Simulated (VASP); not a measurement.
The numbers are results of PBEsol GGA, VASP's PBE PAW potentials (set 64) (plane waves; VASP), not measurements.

A VASP calculation is set up with these files.

### INCAR
```
SYSTEM = Si
PREC = Accurate
ENCUT = 400
EDIFF = 1E-6
NELM = 100
ALGO = Normal
LREAL = .FALSE.
LASPH = .TRUE.
ISMEAR = 0
SIGMA = 0.05
GGA = PS
LWAVE = .TRUE.
LCHARG = .FALSE.
LORBIT = 11
ISIF = 2
```

File KPOINTS:
```
Automatic
0
Gamma
 4 6 6
```

KPOINTS_OPT:
```
k-points along high-symmetry lines
15
Line-mode
Reciprocal
  0.000000   0.000000   0.000000 ! GAMMA
  0.500000   0.500000   0.000000 ! S

  0.000000   0.000000   0.000000 ! GAMMA
  0.000000   0.000000   0.500000 ! Z

  0.000000   0.000000   0.000000 ! GAMMA
  0.500000   0.000000   0.000000 ! X

  0.000000   0.000000   0.000000 ! GAMMA
  0.000000   0.500000   0.000000 ! Y

  0.000000   0.000000   0.000000 ! GAMMA
  0.500000   0.000000   0.500000 ! U

  0.000000   0.000000   0.000000 ! GAMMA
  0.000000   0.500000   0.500000 ! T

  0.500000   0.500000   0.000000 ! S
  0.500000   0.500000   0.500000 ! R

  0.000000   0.000000   0.500000 ! Z
  0.500000   0.500000   0.500000 ! R
```

POSCAR:
```
Si
1.0
  5.3031672766   0.0000000000   0.0000000000
  0.0000000000   3.7766934319   0.0000000000
  0.0000000000   0.0000000000   3.8967847870
Si
4
Direct
  0.0024064679   0.0000000000   0.0000000000
  0.2475935321   0.0000000000   0.5000000000
  0.5024064679   0.5000000000   0.5000000000
  0.7475935321   0.5000000000   0.0000000000
```

POTCAR, in this order: Si (PBE.64 set). Program: vasp_std.

Output of the run:

File OSZICAR:
```
       N       E                     dE             d eps       ncg     rms          rms(c)
DAV:   1     0.234485483662E+02    0.23449E+02   -0.52606E+03  1152   0.864E+02
DAV:   2    -0.213101577489E+02   -0.44759E+02   -0.40256E+02  1524   0.128E+02
DAV:   3    -0.233749215656E+02   -0.20648E+01   -0.20179E+01  1484   0.265E+01
DAV:   4    -0.234112294252E+02   -0.36308E-01   -0.36207E-01  1412   0.418E+00
DAV:   5    -0.234120058913E+02   -0.77647E-03   -0.77606E-03  1436   0.553E-01    0.726E+00
DAV:   6    -0.230741902318E+02    0.33782E+00   -0.16693E-01  1304   0.228E+00    0.438E+00
DAV:   7    -0.229248330981E+02    0.14936E+00   -0.31432E-01  1288   0.318E+00    0.288E-01
DAV:   8    -0.229255818778E+02   -0.74878E-03   -0.19150E-02  1368   0.946E-01    0.110E-01
DAV:   9    -0.229255926271E+02   -0.10749E-04   -0.71747E-04  1376   0.182E-01    0.905E-02
DAV:  10    -0.229256596253E+02   -0.66998E-04   -0.94217E-05  1356   0.666E-02    0.189E-02
DAV:  11    -0.229256584660E+02    0.11593E-05   -0.10519E-05  1412   0.222E-02    0.673E-03
DAV:  12    -0.229256585736E+02   -0.10761E-06   -0.14610E-06   904   0.842E-03
   1 F= -.22925659E+02 E0= -.22925506E+02  d E =-.305415E-03
       N       E                     dE             ncg
       N       E                     dE             ncg
       N       E                     dE             ncg
```

OUTCAR:
```
------------------------ aborting loop because EDIFF is reached ----------------------------------------
  FORCE on cell =-STRESS in cart. coord.  units (eV):
  Direction    XX          YY          ZZ          XY          YZ          ZX
  --------------------------------------------------------------------------------------
  Total        1.9087477      2.2174480     -0.0102768      0.0000000      0.0000000      0.0000000
  in kB       39.1837166     45.5208696     -0.2109664      0.0000000      0.0000000      0.0000000
  external PRESSURE =      28.1645399 kB  Pullay stress =       0.0000000 kB
  volume of cell :       78.05
      direct lattice vectors                 reciprocal lattice vectors
     5.303167277  0.000000000  0.000000000     0.188566558  0.000000000  0.000000000
     0.000000000  3.776693432  0.000000000     0.000000000  0.264781883  0.000000000
     0.000000000  0.000000000  3.896784787     0.000000000  0.000000000  0.256621819
 POSITION                                       TOTAL-FORCE (eV/Angst)
 -----------------------------------------------------------------------------------
      0.01276      0.00000      0.00000         0.002784      0.000000      0.000000
      1.31303      0.00000      1.94839        -0.002784      0.000000      0.000000
      2.66435      1.88835      1.94839         0.002784     -0.000000      0.000000
      3.96461      1.88835      0.00000        -0.002784     -0.000000      0.000000
 -----------------------------------------------------------------------------------
    total drift:                               -0.000000     -0.000000     -0.000000
  FREE ENERGIE OF THE ION-ELECTRON SYSTEM (eV)
  ---------------------------------------------------
  free  energy   TOTEN  =       -22.9256585736 eV

  energy  without entropy=      -22.9253531587  energy(sigma->0) =      -22.92550587

 total charge

# of ion       s       p       d       tot
------------------------------------------
    1        0.752   0.957   0.000   1.709
    2        0.752   0.957   0.000   1.709
    3        0.752   0.957   0.000   1.709
    4        0.752   0.957   0.000   1.709
--------------------------------------------------
tot          3.009   3.827   0.000   6.836
```
(Selected blocks of OUTCAR.)

OUTCAR:
```
 val. band max:        6.1648446395   @ k =   0.0000   0.0000   0.0000

 cond. band min:       6.2360480864   @ k =   0.0000   0.0000   0.0000


 Fermi energy:         6.2058810604

 k-point     1 :       0.0000    0.0000    0.0000
  band No.  band energies     occupation
      1      -6.1132      2.00000
      2      -1.8209      2.00000
      3      -1.7086      2.00000
      4       2.7930      2.00000
      5       3.2130      2.00000
      6       5.8580      2.00000
      7       6.1548      1.85172
      8       6.1648      1.75423
      9       6.2360      0.39352
     10       6.7122      0.00000
     11       8.4458      0.00000
     12       8.4520      0.00000

 k-point     2 :       0.2500    0.0000    0.0000
  band No.  band energies     occupation
      1      -5.8256      2.00000
      2      -3.5950      2.00000
      3       0.3775      2.00000
      4       3.0542      2.00000
      5       3.4688      2.00000
      6       4.8235      2.00000
      7       4.9777      2.00000
      8       5.3353      2.00000
      9       6.3349      0.00026
     10       7.4156      0.00000
     11       7.9072      0.00000
     12       9.6717      0.00000

 k-point     3 :       0.5000    0.0000    0.0000
  band No.  band energies     occupation
      1      -4.9738      2.00000
      2      -4.9738      2.00000
      3       2.6388      2.00000
      4       2.6388      2.00000
      5       3.8175      2.00000
      6       3.8175      2.00000
      7       4.2138      2.00000
      8       4.2138      2.00000
      9       6.9362      0.00000
     10       6.9362      0.00000
     11       9.1219      0.00000
     12       9.1219      0.00000

 k-point     4 :       0.0000    0.1667    0.0000
  band No.  band energies     occupation
      1      -5.8591      2.00000
      2      -1.8446      2.00000
      3      -1.5499      2.00000
      4       2.1217      2.00000
      5       2.9986      2.00000
      6       4.5739      2.00000
...
```

The compound is Si in a strained diamond structure. This bulk cell, without vacuum, stands for a (110) film at a nominal in-plane strain of -2 % along both axes. The ratio of its in-plane lengths is 1.404 instead of the cubic crystal's √2, so the two strains measured from cubic Si aren't equal. The cell holds two primitive cells, which folds the zone: the conduction band's minimum at Γ comes from the primitive cell's X point, so the gap isn't truly direct.
